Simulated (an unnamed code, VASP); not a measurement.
**HPt8 (H/Pt(111)) in two plane-wave programs**

One calculation is typed for both programs; each brings its own data sets. How far apart do they land? Of the first pair: The structure shown is the start of the unnamed-code relaxation below; VASP solves that cell, so the two are compared at the walk's first step.

Calculated with the unnamed code; plane waves, with VASP 6.6.1 beside it; PBE.

## Step 1: Set-up

The cell holds 18 atoms: 16 Pt and 2 H. Cell: a = 5.544 Å, b = 5.544 Å, c = 25.536 Å, α = 90.0°, β = 90.0°, γ = 60.0°. Vacuum lies along c.

## Step 2: unnamed code: relaxation, PBE

The unnamed code runs on its default PAW (the set named soft_2) files.

The two programs are compared at the cell with which this relaxation starts, whose forces are those of its first step.

input.yaml

```yaml
crystal:
  lattice:
    - [5.5437171645, 1.0e-10, 0.0]
    - [2.7718585822, 4.8009998959, 0.0]
    - [0.0, 0.0, 25.5361101358]
  atoms:
    - { symbol: Pt, position: [0.0, 0.0, 0.352442089] }
    - { symbol: Pt, position: [0.1666666667, 0.1666666667, 0.4410700375] }
    - { symbol: Pt, position: [0.3333333333, 0.3333333333, 0.5314032754] }
    - { symbol: Pt, position: [0.0, 0.0, 0.6228628172] }
    - { symbol: Pt, position: [0.0, 0.5, 0.352442089] }
    - { symbol: Pt, position: [0.1666666667, 0.6666666667, 0.4410700375] }
    - { symbol: Pt, position: [0.3333333333, 0.8333333333, 0.5314032754] }
    - { symbol: Pt, position: [0.0, 0.5, 0.6228628172] }
    - { symbol: Pt, position: [0.5, 0.0, 0.352442089] }
    - { symbol: Pt, position: [0.6666666667, 0.1666666667, 0.4410700375] }
    - { symbol: Pt, position: [0.8333333333, 0.3333333333, 0.5314032754] }
    - { symbol: Pt, position: [0.5, 0.0, 0.6228628172] }
    - { symbol: Pt, position: [0.5, 0.5, 0.352442089] }
    - { symbol: Pt, position: [0.6666666667, 0.6666666667, 0.4410700375] }
    - { symbol: Pt, position: [0.8333333333, 0.8333333333, 0.5314032754] }
    - { symbol: Pt, position: [0.5, 0.5, 0.6228628172] }
    - { symbol: H, position: [0.1666666667, 0.1666666667, 0.647557911] }
    - { symbol: H, position: [0.6666666667, 0.1666666667, 0.647557911] }
kpoints:
  mp_grid: { grid: [6, 6, 1] }
hamiltonian:
  xc: pbe
scf:
  occupations: { method: fermi_dirac, width: 0.1 }
  convergence: { dr2_threshold: 1.0e-08 }
efield:
  axis: 3
  dipole_correction: true
  ramp_position: 0.97
  ramp_width: 0.06
relax:
  f_tol: 0.02
  max_steps: 60
  constraints: [{ sites: [0, 1, 4, 5, 8, 9, 12, 13] }]
output:
  dos: { projected: true, e_range: [-8, 4] }
  write_potential: true
  write_density: true
  volumetric_format: npy
  elf: true
```

On the command line:

```console
$ dft run input.yaml --threads 4 --pin off --max-ram 16384MiB --backend cpu --events-out ev --progress --plain --runs-dir out
```

Numbers of over 12 decimals in the logs are rounded to 6 here.

Log:

```text
Engine: dft, aarch64-unknown-linux-gnu
Pseudopotentials: kind: paw
Pseudopotential: Pt, paw, valence charge 18, recommended cutoff 420 eV (normal), Pt.paw
Pseudopotential: H, paw, valence charge 1, recommended cutoff 420 eV (normal), H.paw
Functional definition: PBE
  parameter kappa = 0.804
  parameter beta = 0.066725
  exchange = pbe_x(kappa = kappa, mu = beta*pi^2/3)
  correlation = pbe_c(beta = beta)
Crystal: 18 atoms, lattice volume = 679.653 Å³
Basis set: ecut = 420 eV, 13309 PW (Γ), exchange–correlation on 80×80×360 points (8 copies of the dense FFT grid, shifted against one another)
Bands: 174, of which v1, the nominal top of the filled ones, is band 145 counted from 1 (144 counted from 0)
Symmetry: 4 space group operations
Space group: Pm (ITA 6), of the structure as read, at distance tolerance 8.8e-5 Å
k-points: 13 of 36 (time reversal used)
Non-local potential: Pt, projectors of the file, l = 0: 3, l = 1: 2, l = 2: 2, l = 3: 1
Non-local potential: H, projectors of the file, l = 0: 2, l = 1: 1
PAW form: soft (Blöchl's): semilocal exchange-correlation on the pseudo side does not see the compensation charge
PAW one-centre angular grid: Pt, 590 points (default); XC on 64 Gauss nodes
PAW one-centre angular grid: H, 110 points (default); XC on 64 Gauss nodes
Initial density: superposition of atomic densities (neutral atoms: chi_scale 0, normalization atom), corrected by the library's trained network
Initial wavefunctions: pseudopotential atomic-orbital guess
Functional: x = pbe(κ = 0.804, μ = 0.219515), c = pbe(β = 0.066725)
SCF iter   1: F=—  HF=-200396.211837 eV  |F-HF|=—  |Δ(HF+E_count)|=         —  Δρ=1.15e-2  dr2=1.76e1  ethr=1.77e-3  p=-0.038 e·Å  D=-1.01e-2 V/Å  ΔV_dip=0.26 eV  dr2_dipole=7.26e0  V_vac-E_F(+/−)=5.39/5.13 eV  ⟨swp⟩=7.1  Hψ=9573  notcnv=0  defer=90
efield: sawtooth ramp at fractional position 0.9700 (set: `efield.ramp_position`, or a place that a band, a saddle search or an elastic batch's reference lends), width 0.0600; the density the first Hamiltonian is built on has a dipole p = -0.038 e·Å; the dipole correction subtracts the counter field D = -1.01e-2 V/Å, which shifts the + side's vacuum level by +0.26 eV against the − side's; the planar-averaged density in the ramp window peaks in size at 9.4e-6 e/Å³
preconditioner: auto → LDOS  [metal: Δε(μ)=0.012 eV  Ē_g=7.469 eV  σ=0.100 eV  W_gap=0.03  n_scr=150 (ndim 8)  ℏωp=18.1 eV  f_vac=0.588  D(μ)=25.14/eV (n_scr^D=200)  β→1.0]
SCF iter   2: F=—  HF=-200396.033259 eV  |F-HF|=—  |Δ(HF+E_count)|=   1.79e-1  Δρ=3.31e-3  dr2=4.05e-1  ethr=1.77e-3  p=0.024 e·Å  D=6.40e-3 V/Å  ΔV_dip=-0.16 eV  dr2_dipole=1.21e-1  V_vac-E_F(+/−)=5.47/5.63 eV  ⟨swp⟩=1.5  Hψ=2632  notcnv=0  defer=150
SCF iter   3: F=—  HF=-200396.036466 eV  |F-HF|=—  |Δ(HF+E_count)|=   3.21e-3  Δρ=2.25e-3  dr2=9.07e-2  ethr=1.40e-4  p=0.015 e·Å  D=3.96e-3 V/Å  ΔV_dip=-0.10 eV  dr2_dipole=1.65e-2  V_vac-E_F(+/−)=5.47/5.57 eV  ⟨swp⟩=2.0  Hψ=3311  notcnv=0  defer=158
SCF iter   4: F=—  HF=-200396.021267 eV  |F-HF|=—  |Δ(HF+E_count)|=   1.52e-2  Δρ=5.27e-4  dr2=6.40e-3  ethr=3.13e-5  p=0.027 e·Å  D=7.08e-3 V/Å  ΔV_dip=-0.18 eV  dr2_dipole=1.05e-5  V_vac-E_F(+/−)=5.47/5.65 eV  ⟨swp⟩=2.0  Hψ=3226  notcnv=0  defer=158
SCF iter   5: F=—  HF=-200396.019856 eV  |F-HF|=—  |Δ(HF+E_count)|=   1.41e-3  Δρ=1.45e-4  dr2=9.79e-5  ethr=2.21e-6  p=0.026 e·Å  D=6.93e-3 V/Å  ΔV_dip=-0.18 eV  dr2_dipole=3.46e-8  V_vac-E_F(+/−)=5.47/5.64 eV  ⟨swp⟩=3.0  Hψ=4084  notcnv=0  defer=158
SCF iter   6: F=—  HF=-200396.019932 eV  |F-HF|=—  |Δ(HF+E_count)|=   7.62e-5  Δρ=4.54e-5  dr2=3.75e-5  ethr=3.38e-8  p=0.026 e·Å  D=6.90e-3 V/Å  ΔV_dip=-0.18 eV  dr2_dipole=3.97e-6  V_vac-E_F(+/−)=5.47/5.64 eV  ⟨swp⟩=2.5  Hψ=3519  notcnv=0  defer=158
SCF iter   7: F=—  HF=-200396.019955 eV  |F-HF|=—  |Δ(HF+E_count)|=   2.27e-5  Δρ=2.49e-5  dr2=1.04e-5  ethr=1.29e-8  p=0.026 e·Å  D=6.96e-3 V/Å  ΔV_dip=-0.18 eV  dr2_dipole=6.73e-7  V_vac-E_F(+/−)=5.47/5.64 eV  ⟨swp⟩=2.0  Hψ=3106  notcnv=0  defer=158
SCF iter   8: F=—  HF=-200396.020255 eV  |F-HF|=—  |Δ(HF+E_count)|=   3.00e-4  Δρ=1.18e-5  dr2=3.57e-6  ethr=3.60e-9  p=0.026 e·Å  D=6.98e-3 V/Å  ΔV_dip=-0.18 eV  dr2_dipole=2.17e-7  V_vac-E_F(+/−)=5.47/5.64 eV  ⟨swp⟩=2.3  Hψ=3186  notcnv=0  defer=155
SCF iter   9: F=—  HF=-200396.020255 eV  |F-HF|=—  |Δ(HF+E_count)|=   1.36e-7  Δρ=5.74e-6  dr2=5.17e-7  ethr=1.23e-9  p=0.026 e·Å  D=6.99e-3 V/Å  ΔV_dip=-0.18 eV  dr2_dipole=3.32e-8  V_vac-E_F(+/−)=5.47/5.64 eV  ⟨swp⟩=1.9  Hψ=2685  notcnv=0  defer=155
SCF iter  10: F=—  HF=-200396.020255 eV  |F-HF|=—  |Δ(HF+E_count)|=   5.05e-7  Δρ=1.77e-6  dr2=5.51e-8  ethr=1.78e-10  p=0.026 e·Å  D=6.99e-3 V/Å  ΔV_dip=-0.18 eV  dr2_dipole=2.14e-11  V_vac-E_F(+/−)=5.47/5.64 eV  ⟨swp⟩=2.3  Hψ=3236  notcnv=0  defer=155
[...]
atom  13  Pt     0.00000000    -0.00802683    -0.51776728
  atom  14  Pt    -0.00000000     0.01505657     0.46333967
  atom  15  Pt     0.00000000    -0.00315176     0.00104001
  atom  16  Pt     0.00000000    -0.00563885    -0.00423673
  atom  17  H      0.00000000    -0.00729186    -0.00119514
  atom  18  H      0.00000000    -0.00729186    -0.00119514
  max |Σ_I F_I| component: 9.24e-6 eV/Å
--- Band table (eV; the first three rows and the last of 13) ---
  k-point 0: bands = [... 141 lower, 5.0813, 5.0854, 5.1647, 5.1660, 5.1740, 5.2850, 5.3488, 5.3501, ... 25 higher]
  k-point 1: bands = [... 141 lower, 4.7936, 4.8064, 4.8403, 4.8835, 4.8994, 5.0254, 5.0435, 5.0666, ... 25 higher]
  k-point 2: bands = [... 141 lower, 4.3256, 4.3477, 4.6941, 4.7048, 4.7066, 4.7876, 5.0081, 5.0313, ... 25 higher]
  k-point 12: bands = [... 141 lower, 4.3335, 4.4562, 4.5191, 4.5535, 4.5820, 4.7825, 4.8248, 4.8249, ... 25 higher]
--- Relaxed structure (4 steps of the walk, 4 accepted, 0 SCFs on fresh bases) ---
  F+E_penalty+E_count = -200396.54574557 eV   max|allowed force component| = 9.874e-3 eV/Å
  atoms:
    - { symbol: Pt, position: [-4.240435163588617e-18, 0, 0.352442089] }
    - { symbol: Pt, position: [0.166667, 0.166667, 0.441070] }
    - { symbol: Pt, position: [0.334127, 0.331746, 0.531577] }
    - { symbol: Pt, position: [0.00494967, -0.00989935, 0.626626] }
    - { symbol: Pt, position: [2.7755575615628914e-17, 0.500000, 0.352442089] }
    - { symbol: Pt, position: [0.166667, 0.666667, 0.441070] }
    - { symbol: Pt, position: [0.333379, 0.833242, 0.532381] }
    - { symbol: Pt, position: [-0.000867352, 0.501735, 0.623919] }
    - { symbol: Pt, position: [0.5, 0.0, 0.352442089] }
    - { symbol: Pt, position: [0.66666666665, 0.1666666667, 0.441070] }
    - { symbol: Pt, position: [0.834127, 0.331746, 0.531577] }
    - { symbol: Pt, position: [0.504950, -0.00989935, 0.626626] }
    - { symbol: Pt, position: [0.5, 0.500000, 0.352442089] }
    - { symbol: Pt, position: [0.666667, 0.666667, 0.441070] }
    - { symbol: Pt, position: [0.833379, 0.833242, 0.532381] }
    - { symbol: Pt, position: [0.499133, 0.501735, 0.623919] }
    - { symbol: H, position: [0.165050, 0.169900, 0.661308] }
    - { symbol: H, position: [0.665050, 0.169900, 0.661308] }
```

Run time: 3.4 min. Hardware: 4 threads of Arm Neoverse V2, shared host; peak memory 3.2 GiB.

(Continued in part 2 of 3.)

[Lines on the potential files, build, host, timing and source positions are cut from VASP's logs without a mark.]

[Logs are printed without paths, hosts, clocks, repeated set-up lines and the standing remarks that a program may print on its own settings, such as how far it seeks lower states.]

[Hosts, paths, dates, database ids (printed as entryN), source tags and the programs' standing remarks are cut or masked in the printed files.]

[VASP runs that did not converge can be left out without a line of their own.]
